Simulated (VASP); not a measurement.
OSZICAR of a VASP run on CdGeAs2 (chalcopyrite):

File OSZICAR:
```
...
DAV:   4    -0.279315156778E+02    0.58629E+00   -0.54761E-01  3194   0.486E+00    0.176E+00
DAV:   5    -0.278859206357E+02    0.45595E-01   -0.78692E-02  3299   0.245E+00    0.607E-01
DAV:   6    -0.278849725856E+02    0.94805E-03   -0.14243E-02  2798   0.741E-01    0.253E-01
DAV:   7    -0.278848645212E+02    0.10806E-03   -0.11527E-03  3140   0.232E-01    0.112E-01
DAV:   8    -0.278848855342E+02   -0.21013E-04   -0.14054E-04  3201   0.112E-01    0.256E-02
DAV:   9    -0.278848801975E+02    0.53367E-05   -0.21630E-05  2889   0.283E-02    0.117E-02
DAV:  10    -0.278848803023E+02   -0.10486E-06   -0.37571E-06  2572   0.158E-02
   3 F= -.68095776E+01 E0= -.68095776E+01  d E =-.511816E+00
       N       E                     dE             d eps       ncg     rms          rms(c)
DAV:   1    -0.278354629495E+02    0.49417E-01   -0.76465E-02  3122   0.318E+00    0.438E-01
DAV:   2    -0.278320180477E+02    0.34449E-02   -0.82398E-03  2972   0.115E+00    0.184E-01
DAV:   3    -0.278314170641E+02    0.60098E-03   -0.12465E-03  3029   0.348E-01    0.137E-01
DAV:   4    -0.278313003538E+02    0.11671E-03   -0.31759E-04  2931   0.148E-01    0.404E-02
DAV:   5    -0.278312845184E+02    0.15835E-04   -0.82430E-05  2945   0.968E-02    0.122E-02
DAV:   6    -0.278312865881E+02   -0.20697E-05   -0.16949E-05  2953   0.284E-02    0.750E-03
DAV:   7    -0.278312861362E+02    0.45188E-06   -0.30905E-06  2150   0.175E-02
   4 F= -.68101970E+01 E0= -.68101970E+01  d E =-.512436E+00
       N       E                     dE             d eps       ncg     rms          rms(c)
DAV:   1    -0.277962323416E+02    0.35054E-01   -0.35468E-02  3125   0.217E+00    0.297E-01
DAV:   2    -0.277946408605E+02    0.15915E-02   -0.37931E-03  2975   0.781E-01    0.126E-01
DAV:   3    -0.277943629625E+02    0.27790E-03   -0.57228E-04  3029   0.236E-01    0.939E-02
DAV:   4    -0.277943125434E+02    0.50419E-04   -0.14563E-04  2925   0.100E-01    0.272E-02
DAV:   5    -0.277943050944E+02    0.74490E-05   -0.37560E-05  2930   0.653E-02    0.828E-03
DAV:   6    -0.277943063531E+02   -0.12587E-05   -0.77434E-06  2644   0.193E-02    0.503E-03
DAV:   7    -0.277943061720E+02    0.18104E-06   -0.13819E-06  1383   0.123E-02
   5 F= -.68100764E+01 E0= -.68100764E+01  d E =-.512315E+00
       N       E                     dE             d eps       ncg     rms          rms(c)
DAV:   1    -0.278752601497E+02   -0.80954E-01   -0.26104E-01  3080   0.472E+00    0.696E-01
DAV:   2    -0.278683328996E+02    0.69273E-02   -0.22404E-02  3091   0.174E+00    0.325E-01
DAV:   3    -0.278665601356E+02    0.17728E-02   -0.26731E-03  3308   0.461E-01    0.197E-01
DAV:   4    -0.278661057394E+02    0.45440E-03   -0.74997E-04  3352   0.245E-01    0.442E-02
DAV:   5    -0.278660966611E+02    0.90782E-05   -0.15065E-04  2934   0.120E-01    0.200E-02
DAV:   6    -0.278660959484E+02    0.71279E-06   -0.20627E-05  2962   0.312E-02    0.573E-03
DAV:   7    -0.278660954638E+02    0.48459E-06   -0.10596E-06  1490   0.927E-03
   6 F= -.68119246E+01 E0= -.68119246E+01  d E =-.184824E-02
       N       E                     dE             d eps       ncg     rms          rms(c)
DAV:   1    -0.278829495542E+02   -0.16854E-01   -0.14122E-02  3080   0.109E+00    0.160E-01
DAV:   2    -0.278825801684E+02    0.36939E-03   -0.12092E-03  3108   0.408E-01    0.759E-02
DAV:   3    -0.278824820390E+02    0.98129E-04   -0.14826E-04  3220   0.114E-01    0.457E-02
DAV:   4    -0.278824534207E+02    0.28618E-04   -0.41347E-05  3541   0.603E-02    0.102E-02
DAV:   5    -0.278824531611E+02    0.25958E-06   -0.10277E-05  2708   0.312E-02    0.461E-03
DAV:   6    -0.278824528787E+02    0.28238E-06   -0.95670E-07  1407   0.738E-03
   7 F= -.68120164E+01 E0= -.68120164E+01  d E =-.193996E-02
       N       E                     dE             d eps       ncg     rms          rms(c)
DAV:   1    -0.278682860564E+02    0.14167E-01   -0.75310E-02  2971   0.181E+00    0.294E-01
DAV:   2    -0.278670789359E+02    0.12071E-02   -0.30944E-03  3216   0.604E-01    0.169E-01
DAV:   3    -0.278665697959E+02    0.50914E-03   -0.51401E-04  3686   0.200E-01    0.736E-02
DAV:   4    -0.278665189447E+02    0.50851E-04   -0.15193E-04  3260   0.112E-01    0.163E-02
DAV:   5    -0.278665203912E+02   -0.14465E-05   -0.26919E-05  2856   0.498E-02    0.958E-03
DAV:   6    -0.278665206493E+02   -0.25807E-06   -0.19447E-06  1651   0.152E-02
   8 F= -.68133211E+01 E0= -.68133211E+01  d E =-.130470E-02
       N       E                     dE             d eps       ncg     rms          rms(c)
DAV:   1    -0.278327933545E+02    0.33727E-01   -0.68335E-01  2971   0.544E+00    0.885E-01
DAV:   2    -0.278218667338E+02    0.10927E-01   -0.28115E-02  3189   0.179E+00    0.510E-01
DAV:   3    -0.278172074663E+02    0.46593E-02   -0.45936E-03  3899   0.602E-01    0.221E-01
DAV:   4    -0.278167231120E+02    0.48435E-03   -0.13915E-03  3116   0.322E-01    0.486E-02
DAV:   5    -0.278167339515E+02   -0.10839E-04   -0.21184E-04  2880   0.140E-01    0.293E-02
DAV:   6    -0.278167340621E+02   -0.11060E-06   -0.18788E-05  3099   0.439E-02    0.654E-03
DAV:   7    -0.278167340955E+02   -0.33362E-07   -0.10796E-06  1520   0.119E-02
   9 F= -.68158299E+01 E0= -.68158299E+01  d E =-.381354E-02
       N       E                     dE             d eps       ncg     rms          rms(c)
DAV:   1    -0.277741883075E+02    0.42546E-01   -0.27865E+00  2954   0.110E+01    0.179E+00
DAV:   2    -0.277294108031E+02    0.44778E-01   -0.11612E-01  3184   0.364E+00    0.103E+00
DAV:   3    -0.277103914344E+02    0.19019E-01   -0.19572E-02  3781   0.106E+00    0.443E-01
DAV:   4    -0.277083520981E+02    0.20393E-02   -0.49430E-03  3321   0.550E-01    0.982E-02
DAV:   5    -0.277083907016E+02   -0.38603E-04   -0.77845E-04  2853   0.261E-01    0.581E-02
DAV:   6    -0.277083859401E+02    0.47615E-05   -0.77373E-05  3060   0.928E-02    0.117E-02
DAV:   7    -0.277083861049E+02   -0.16480E-06   -0.49673E-06  2869   0.192E-02
  10 F= -.68147135E+01 E0= -.68147135E+01  d E =-.269715E-02
       N       E                     dE             d eps       ncg     rms          rms(c)
DAV:   1    -0.278046025524E+02   -0.96217E-01   -0.11168E+00  2916   0.709E+00    0.114E+00
DAV:   2    -0.277863709720E+02    0.18232E-01   -0.46768E-02  3203   0.235E+00    0.652E-01
DAV:   3    -0.277788463625E+02    0.75246E-02   -0.74355E-03  3607   0.789E-01    0.295E-01
DAV:   4    -0.277778602497E+02    0.98611E-03   -0.20048E-03  3346   0.380E-01    0.621E-02
DAV:   5    -0.277778774831E+02   -0.17233E-04   -0.35825E-04  2869   0.187E-01    0.360E-02
DAV:   6    -0.277778741604E+02    0.33227E-05   -0.32044E-05  3050   0.572E-02    0.725E-03
DAV:   7    -0.277778739581E+02    0.20234E-06   -0.16819E-06  1659   0.162E-02
  11 F= -.68163523E+01 E0= -.68163523E+01  d E =-.433591E-02
       N       E                     dE             d eps       ncg     rms          rms(c)
DAV:   1    -0.278004469036E+02   -0.22573E-01   -0.29226E-01  2829   0.329E+00    0.532E-01
DAV:   2    -0.277966224395E+02    0.38245E-02   -0.76780E-03  3288   0.856E-01    0.327E-01
DAV:   3    -0.277944112768E+02    0.22112E-02   -0.23100E-03  3596   0.418E-01    0.636E-02
DAV:   4    -0.277944230878E+02   -0.11811E-04   -0.41260E-04  2875   0.158E-01    0.321E-02
DAV:   5    -0.277944227387E+02    0.34914E-06   -0.17528E-05  3375   0.329E-02    0.974E-03
DAV:   6    -0.277944226657E+02    0.73000E-07   -0.10672E-06  1604   0.923E-03
  12 F= -.68178265E+01 E0= -.68178265E+01  d E =-.147421E-02
       N       E                     dE             d eps       ncg     rms          rms(c)
DAV:   1    -0.278604872155E+02   -0.66064E-01   -0.15421E+00  2843   0.759E+00    0.122E+00
DAV:   2    -0.278403374368E+02    0.20150E-01   -0.39383E-02  3301   0.191E+00    0.749E-01
DAV:   3    -0.278287065811E+02    0.11631E-01   -0.12195E-02  3479   0.886E-01    0.140E-01
DAV:   4    -0.278287716869E+02   -0.65106E-04   -0.19601E-03  2872   0.338E-01    0.742E-02
DAV:   5    -0.278287715244E+02    0.16247E-06   -0.78387E-05  3338   0.638E-02    0.226E-02
DAV:   6    -0.278287717234E+02   -0.19904E-06   -0.45614E-06  2678   0.149E-02
  13 F= -.68193405E+01 E0= -.68193405E+01  d E =-.298825E-02
       N       E                     dE             d eps       ncg     rms          rms(c)
DAV:   1    -0.277694378760E+02    0.59334E-01   -0.31296E-01  3052   0.478E+00    0.736E-01
DAV:   2    -0.277619067001E+02    0.75312E-02   -0.25433E-02  3016   0.187E+00    0.335E-01
DAV:   3    -0.277599342541E+02    0.19724E-02   -0.31627E-03  3254   0.494E-01    0.200E-01
DAV:   4    -0.277595119964E+02    0.42226E-03   -0.94569E-04  3282   0.271E-01    0.473E-02
DAV:   5    -0.277595006587E+02    0.11338E-04   -0.17827E-04  2960   0.130E-01    0.223E-02
DAV:   6    -0.277595025150E+02   -0.18563E-05   -0.23867E-05  3029   0.354E-02    0.573E-03
DAV:   7    -0.277595024346E+02    0.80399E-07   -0.13369E-06  1444   0.103E-02
  14 F= -.68199651E+01 E0= -.68199651E+01  d E =-.624596E-03
       N       E                     dE             d eps       ncg     rms          rms(c)
DAV:   1    -0.277738382346E+02   -0.14336E-01   -0.12370E-02  3049   0.954E-01    0.148E-01
DAV:   2    -0.277735445127E+02    0.29372E-03   -0.99934E-04  3023   0.368E-01    0.666E-02
DAV:   3    -0.277734634529E+02    0.81060E-04   -0.11952E-04  3222   0.105E-01    0.401E-02
DAV:   4    -0.277734408456E+02    0.22607E-04   -0.40501E-05  3235   0.608E-02    0.944E-03
DAV:   5    -0.277734408016E+02    0.43967E-07   -0.95198E-06  2701   0.301E-02
  15 F= -.68200168E+01 E0= -.68200168E+01  d E =-.676286E-03
```

Problem. Which electronic solver shows in the log?

Solution. It is blocked Davidson (ALGO = Normal, or the opening steps of other solvers). The INCAR had ALGO = Normal.

Problem. Can the final energy be trusted as converged?

Solution. Self-consistency was reached. It stopped with EDIFF = 1E-6, NELM = 100, NSW = 40 and EDIFFG = -0.02 after 15 ionic steps (PBE GGA, plane waves, VASP's PBE PAW potentials (set 64)). Energy and stress use the plane-wave basis of the starting cell.

The compound is CdGeAs2 in the chalcopyrite structure. This run relaxes it under an external pressure of 20 GPa. Symmetry was kept, so distortions that lower it aren't found.
